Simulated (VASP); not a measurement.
# Si2Ni: structure and properties in VASP, part 5 of 9

Aim: relax Si2Ni with PBE + U, compute its properties on that cell and hold them against experiment. The start is a cell from a database of measured crystal structures.

VASP 6.6.1, plane waves and PAW; the level of theory is named at each step.

Still holding for the runs below: This run allows spin, but its moments start at zero, where symmetry between the spins tends to hold them, although Ni can carry a moment. A U on the itinerant d states of such a compound is hard to justify; it moves the bands at the Fermi level.

So far. Step 5 (The orders side by side): All patterns lost their moments. Runs that ended non-magnetic differ by up to 3.4 meV an atom among themselves, which is the error from the unlike meshes of the cells. The session goes on with moments started at or near zero. Step 6 (Full relaxation (PBE + U)): It ends with forces that vanish by symmetry and a pressure of 0.01 GPa.

## 7. Single point with fields (PBE + U)

Level of this step: PBE, DFT+U (Ni d 3 eV), zero-moment start; plane waves and PAW (Si, Ni) (VASP).

The relaxed cell gets a fresh self-consistent run, on a basis set for its own volume, to fix the density and to check the remaining stress.

File INCAR:

```
SYSTEM = Si2Ni
PREC = Accurate
ENCUT = 400
EDIFF = 1E-06
NELM = 100
ISMEAR = 0
SIGMA = 0.05
LREAL = .FALSE.
ALGO = Normal
GGA = PE
NBANDS = 16
ISPIN = 2
MAGMOM = 0 0 0
LDAU = .TRUE.
LDAUTYPE = 2
LDAUL = -1 2
LDAUU = 0 3
LDAUJ = 0 0
LDAUPRINT = 1
LASPH = .TRUE.
LMAXMIX = 4
LORBIT = 11
LWAVE = .FALSE.
LCHARG = .TRUE.
ISIF = 2
LELF = .TRUE.
LVHAR = .TRUE.
```

File POSCAR:

```
Si2Ni
1.0
    0.0000000000      2.7079749037      2.7079749037
    2.7079749037      0.0000000000      2.7079749037
    2.7079749037      2.7079749037      0.0000000000
Si Ni
2 1
Direct
    0.2500000000      0.2500000000      0.2500000000
    0.7500000000      0.7500000000      0.7500000000
    0.0000000000      0.0000000000      0.0000000000
```

File KPOINTS:

```
Automatic mesh
0
Gamma
9 9 9
0 0 0
```

PAW data sets: Si and Ni (PBE family, release 64).

Started as:

```console
> mpirun -np 8 vasp_std
```

Output:

```text
[banner, memory and clock lines left out]
running    8 mpi-ranks, on    1 nodes
 distrk:  each k-point on    8 cores,    1 groups
 distr:  one band on    1 cores,    8 groups

 POSCAR found type information on POSCAR SiNi
 POSCAR found :  2 types and       3 ions
 [... a notice as in an earlier step ...]

 LDA part: xc-table for (Slater+PW92), standard interpolation
 POSCAR, INCAR and KPOINTS ok, starting setup
 FFT: planning ... GRIDC
 FFT: planning ... GRID_SOFT
 FFT: planning ... GRID
 WAVECAR not read
 entering main loop
       N       E                     dE             d eps       ncg     rms          rms(c)
DAV:   1     0.561489008816E+02    0.56149E+02   -0.66716E+03  2296   0.949E+02
DAV:   2    -0.139996466453E+02   -0.70149E+02   -0.63743E+02  2496   0.188E+02
DAV:   3    -0.166907545794E+02   -0.26911E+01   -0.26609E+01  2888   0.426E+01
DAV:   4    -0.167275142751E+02   -0.36760E-01   -0.36734E-01  2672   0.475E+00
DAV:   5    -0.167283820258E+02   -0.86775E-03   -0.86772E-03  2816   0.755E-01    0.136E+01
DAV:   6    -0.188217685607E+02   -0.20934E+01   -0.20793E+01  2352   0.108E+02    0.164E+01
DAV:   7    -0.155677541405E+02    0.32540E+01   -0.69667E+00  2800   0.712E+01    0.290E+00
DAV:   8    -0.155622413175E+02    0.55128E-02   -0.65336E-01  3064   0.115E+01    0.234E+00
DAV:   9    -0.155222512283E+02    0.39990E-01   -0.14352E-01  2688   0.781E+00    0.364E-01
DAV:  10    -0.155227236338E+02   -0.47241E-03   -0.46900E-03  2592   0.506E-01    0.224E-01
DAV:  11    -0.155229486835E+02   -0.22505E-03   -0.57063E-04  2624   0.259E-01    0.251E-02
DAV:  12    -0.155229674725E+02   -0.18789E-04   -0.43839E-05  2856   0.125E-01    0.169E-02
DAV:  13    -0.155229676545E+02   -0.18199E-06   -0.93110E-06  2632   0.525E-02
   1 F= -.15522968E+02 E0= -.15522571E+02  d E =-.792329E-03  mag=    -0.0000
```

It took 6.4 s on 8 MPI ranks of Intel Xeon 6975P-C (Granite Rapids), shared host; peak memory 0.82 GiB; 46 s of CPU time.

OUTCAR, selected parts (step 7):

```text
   ENCUT  =  400.0 eV  29.40 Ry    5.42 a.u.   6.25  6.25  6.25*2*pi/ulx,y,z

   NELECT =      18.0000    total number of electrons

atom =   3  type =  2  l = 2

 onsite density matrix

spin component  1

  0.8417  0.0000 -0.0000 -0.0000 -0.0000
  0.0000  0.8417 -0.0000 -0.0000 -0.0000
 -0.0000 -0.0000  0.8962 -0.0000  0.0000
 -0.0000 -0.0000 -0.0000  0.8417  0.0000
 -0.0000 -0.0000  0.0000  0.0000  0.8962

spin component  2

 occupancies and eigenvectors

  o =  0.8417  v =  0.0000  0.0000  0.0000  0.0000  0.0000  0.0000 -0.9864 -0.0000  0.1645 -0.0000      0.0000  0.0000  0.0000  0.0000  0.0000  0.0000  0.0000  0.0000  0.0000  0.0000
  o =  0.8417  v =  0.0000  0.0000  0.0000  0.0000  0.0000  1.0000  0.0000  0.0000  0.0000  0.0000      0.0000  0.0000  0.0000  0.0000  0.0000  0.0000  0.0000  0.0000  0.0000  0.0000
  o =  0.8417  v =  0.0000  0.0000  0.0000  0.0000  0.0000  0.0000  0.1645 -0.0000  0.9864 -0.0000      0.0000  0.0000  0.0000  0.0000  0.0000  0.0000  0.0000  0.0000  0.0000  0.0000
  o =  0.8417  v =  0.0000  0.9504  0.0000  0.3111 -0.0000  0.0000  0.0000  0.0000  0.0000  0.0000      0.0000  0.0000  0.0000  0.0000  0.0000  0.0000  0.0000  0.0000  0.0000  0.0000
  o =  0.8417  v =  1.0000  0.0000  0.0000  0.0000  0.0000  0.0000  0.0000  0.0000  0.0000  0.0000      0.0000  0.0000  0.0000  0.0000  0.0000  0.0000  0.0000  0.0000  0.0000  0.0000
  o =  0.8417  v =  0.0000 -0.3111  0.0000  0.9504  0.0000  0.0000  0.0000  0.0000  0.0000  0.0000      0.0000  0.0000  0.0000  0.0000  0.0000  0.0000  0.0000  0.0000  0.0000  0.0000
  o =  0.8962  v =  0.0000 -0.0000 -0.8246  0.0000  0.5657  0.0000  0.0000  0.0000  0.0000  0.0000      0.0000  0.0000  0.0000  0.0000  0.0000  0.0000  0.0000  0.0000  0.0000  0.0000
  o =  0.8962  v =  0.0000  0.0000  0.5657 -0.0000  0.8246  0.0000  0.0000  0.0000  0.0000  0.0000      0.0000  0.0000  0.0000  0.0000  0.0000  0.0000  0.0000  0.0000  0.0000  0.0000
  o =  0.8962  v =  0.0000  0.0000  0.0000  0.0000  0.0000  0.0000 -0.0000  0.9810  0.0000  0.1940      0.0000  0.0000  0.0000  0.0000  0.0000  0.0000  0.0000  0.0000  0.0000  0.0000
  o =  0.8962  v =  0.0000  0.0000  0.0000  0.0000  0.0000  0.0000  0.0000  0.1940 -0.0000 -0.9810      0.0000  0.0000  0.0000  0.0000  0.0000  0.0000  0.0000  0.0000  0.0000  0.0000

 E-fermi :  10.2325

 spin component 1
 k-point     1 :       0.0000    0.0000    0.0000
  band No.  band energies     occupation
    ...
      3       4.8787      1.00000
      4       4.8787      1.00000
      5       6.3666      1.00000
      6       6.3666      1.00000
      7       9.9624      1.00000
      8      11.8777      0.00000
      9      11.8777      0.00000
     10      11.8777      0.00000
     11      12.7252      0.00000
     12      12.7252      0.00000
    ...

 k-point     2 :       0.1111    0.0000    0.0000
  band No.  band energies     occupation
    ...
      3       4.9369      1.00000
      4       4.9369      1.00000
      5       6.3389      1.00000
      6       6.3389      1.00000
      7       9.5144      1.00000
      8      10.9371      0.00000
      9      11.2471      0.00000
     10      11.2471      0.00000
     11      13.2829      0.00000
     12      13.2829      0.00000
    ...

  Total        0.0101808      0.0101808      0.0101808      0.0000000      0.0000000      0.0000000
  in kB        0.4107045      0.4107045      0.4107045      0.0000000      0.0000000      0.0000000
  external PRESSURE =       0.4107045 kB  Pullay stress =       0.0000000 kB

 POSITION                                       TOTAL-FORCE (eV/Angst)
 -----------------------------------------------------------------------------------
      1.35399      1.35399      1.35399         0.000000      0.000000      0.000000
      4.06196      4.06196      4.06196        -0.000000     -0.000000     -0.000000
      0.00000      0.00000      0.00000        -0.000000     -0.000000     -0.000000
 -----------------------------------------------------------------------------------
    total drift:                               -0.000000     -0.000000      0.000000

  FREE ENERGIE OF THE ION-ELECTRON SYSTEM (eV)
  ---------------------------------------------------
  free  energy   TOTEN  =       -15.5229676545 eV

  energy  without entropy=      -15.5221753258  energy(sigma->0) =      -15.52257149

 magnetization (x)
# of ion       s       p       d       tot
------------------------------------------
    1        0.000   0.000   0.000   0.000
    2        0.000   0.000   0.000   0.000
    3        0.000   0.000  -0.000  -0.000
--------------------------------------------------
tot          0.000   0.000  -0.000   0.000

[... 4 parts as in an earlier step ...]

[... 16 further parts left out ...]
```

With spin, VASP writes an ELF for each channel.

Numbers from this step:

| Property | Result |
| --- | --- |
| SCF cycles | 13 |
| pressure | 0.04107 GPa |

Valence electrons inside each PAW sphere by angular momentum. Sphere charges, by row:

| atom | s (e) | p (e) | d (e) | tot (e) |
| --- | --- | --- | --- | --- |
| Si1 | 0.749 | 0.831 | 0 | 1.58 |
| Si2 | 0.749 | 0.831 | 0 | 1.58 |
| Ni3 | 0.544 | 0.761 | 8.599 | 9.904 |

ELF of up spins in the ac plane of a cell with a along [110], b along [-110] and c along [001] of the cube at fractional y = 0.000, with atoms of Si and Ni within 0.2 Å of it. It is the smooth field of the valence electrons, not physical close to the nuclei.

Ten even steps from '_' (0.01) to '@' (0.73), each cell a mean:
```
__..--**%%@@%%**--______::==%%@@@@##==::__
..::++@@@@%%@@@@++::..::==##@@%%%%@@##==::
--==%%@@**--**@@##==----**@@%%====%%@@++--
--==####--..--####==----**%%++..::++%%**--
..::==++++++++**==::..::--++++++++++++--::
__..::++%%%%%%++::..____..==##%%%%##==..__
____..==##%%##==..________--**%%%%**--____
____::++%%@@##++::______..--**%%%%**--..__
__..--**######++--..__..::==**####**==::..
::--****==::==****--::--++**++----++**==--
--++%%%%==..==%%%%==--==**%%**::::**@@**--
::--##@@##++%%@@##--::--++%%@@****@@%%++--
__::==%%@@@@@@%%==..__..--**@@@@@@@@**--..
____--++%%%%%%++::______..==##%%%%##==..__
```
Columns run along a (7.7 Å), rows up along c (5.4 Å), edges of the conventional cell, whose origin can differ from the input's. Atoms in or near the plane, at fractional coordinates: Si at (0.25, 0.25), Si at (0.75, 0.25), Si at (0.25, 0.75), Si at (0.75, 0.75), Ni at (0.00, 0.00), Ni at (0.50, 0.00).

Electrostatic potential energy in the ac plane of a cell with a along [110], b along [-110] and c along [001] of the cube at fractional y = 0.000, with atoms of Si and Ni within 0.2 Å of it. With pseudopotentials it is smooth inside the atoms' cores, unlike the true potential.

Ten even steps from '_' (-97 eV) to '@' (2 eV), each cell a mean:
```
..++%%@@@@@@@@@@%%==..::##@@@@@@@@@@@@##::
**%%@@%%##**##%%@@%%**##%%@@%%****%%@@%%##
@@@@@@##::__--##@@@@@@@@@@%%++....++%%@@@@
@@@@@@**..__..**@@@@@@@@@@%%==____==%%@@@@
@@@@@@%%==::==%%@@@@@@@@@@@@**----**@@@@@@
@@@@@@@@%%%%%%@@@@@@@@@@@@@@%%%%%%@@@@@@@@
@@@@@@@@@@@@@@@@@@@@@@@@@@@@@@@@@@@@@@@@@@
@@@@@@@@@@@@@@@@@@@@@@@@@@@@@@@@@@@@@@@@@@
@@@@@@%%##**##%%@@@@@@@@@@@@%%****%%@@@@@@
@@@@@@##::__--##@@@@@@@@@@%%++....++%%@@@@
@@@@@@**..__..**@@@@@@@@@@%%==____==%%@@@@
%%@@@@%%==::==%%@@@@%%%%@@%%**----**%%@@%%
==**%%@@%%%%%%@@%%**==++%%@@%%%%%%%%@@%%++
__==%%@@@@@@@@@@%%--__..**@@@@@@@@@@@@**..
```
Columns run along a (7.7 Å; values clipped at the 3rd and 97th percentile), rows up along c (5.4 Å), edges of the conventional cell, whose origin can differ from the input's. Atoms in or near the plane, at fractional coordinates: Si at (0.25, 0.25), Si at (0.75, 0.25), Si at (0.25, 0.75), Si at (0.75, 0.75), Ni at (0.00, 0.00), Ni at (0.50, 0.00).

ELF of down spins in the ac plane of a cell with a along [110], b along [-110] and c along [001] of the cube at fractional y = 0.000, with atoms of Si and Ni within 0.2 Å of it. It is the smooth field of the valence electrons, not physical close to the nuclei.

Ten even steps from '0' (0.01) to '9' (0.73), each cell a mean:
```
013689863000248997420
125998995212479889742
348963697433698448953
347731377433685125863
124555564212355555532
012588852100147887410
001478741000036886300
002589752000136886310
013677753101246776421
236642466323565335643
358841488434686226963
237975897323589669853
024899984101369999631
003588852000147887410
```
Columns run along a (7.7 Å), rows up along c (5.4 Å), edges of the conventional cell, whose origin can differ from the input's. Atoms in or near the plane, at fractional coordinates: Si at (0.25, 0.25), Si at (0.75, 0.25), Si at (0.25, 0.75), Si at (0.75, 0.75), Ni at (0.00, 0.00), Ni at (0.50, 0.00).

In this run the pressure is 0.04 GPa, small enough to go on.

(Part 5 of 9 ends here.)

[Lines on the potential files, build, host, timing and source positions are cut from VASP's logs without a mark.]

[Logs are printed without paths, hosts, clocks, repeated set-up lines and the standing remarks that a program may print on its own settings, such as how far it seeks lower states.]

[Hosts, paths, dates, database ids (printed as entryN), source tags and the programs' standing remarks are cut or masked in the printed files.]

[A measured line is paired with the nearest computed mode of its activity, which favours agreement.]

[In band tables of VASP the shares of atoms and orbitals are scaled to a sum of 1 inside the atoms' spheres.]
